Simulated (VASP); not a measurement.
Given:

```xyz
3
Lattice="0.0000 3.2451 3.2451 3.2451 0.0000 3.2451 3.2451 3.2451 0.0000" Properties=species:S:1:pos:R:3 pbc="T T T"
Na     1.6225     1.6225     1.6225
Na     4.8676     4.8676     4.8676
S      0.0000     0.0000     0.0000
```

The numbers are results of r2SCAN meta-GGA, VASP's PBE PAW potentials (set 64) (plane waves; VASP), not measurements. Run with 480 eV cut-off, 6×6×6 Γ-centred mesh, Gaussian smearing of 0.050 eV, potentials Na_pv S.

Energy and stress use the plane-wave basis of the starting cell.

### Question
The ions, cell shape and volume at an external pressure of 20.0 GPa are relaxed. What does this cell relax into?

### Answer

```xyz
3
Lattice="0.0000 2.9215 2.9215 2.9215 0.0000 2.9215 2.9215 2.9215 0.0000" Properties=species:S:1:pos:R:3 pbc="T T T"
Na     1.4608     1.4608     1.4608
Na     4.3823     4.3823     4.3823
S      0.0000     0.0000     0.0000
```
Space group Fm-3m (225), at a tolerance of 0.03 Å.

### Question
How do energy and volume change from the first to the last step?

### Answer
The energy (σ→0) changes by +290.6 meV/atom and the volume by -27.0 %, in 3 ionic steps.

```json
[
 {"step": "1", "E(σ→0) (eV)": "-18.9665", "max force (eV/Å)": "0.000", "pressure (GPa)": "0.20", "volume (Å³)": "68.35"},
 {"step": "2", "E(σ→0) (eV)": "-17.1124", "max force (eV/Å)": "0.000", "pressure (GPa)": "36.31", "volume (Å³)": "44.11"},
 {"step": "3", "E(σ→0) (eV)": "-18.0948", "max force (eV/Å)": "0.000", "pressure (GPa)": "19.96", "volume (Å³)": "49.87"}
]
```

The compound is Na2S in the antifluorite structure. This run relaxes it under an external pressure of 20 GPa. Symmetry was kept, so distortions that lower it aren't found. Nor can such a relaxation find the denser structures (anticotunnite and Ni2In types) that Na2S takes under pressure: the result is compressed antifluorite, not the stable phase at 20 GPa.
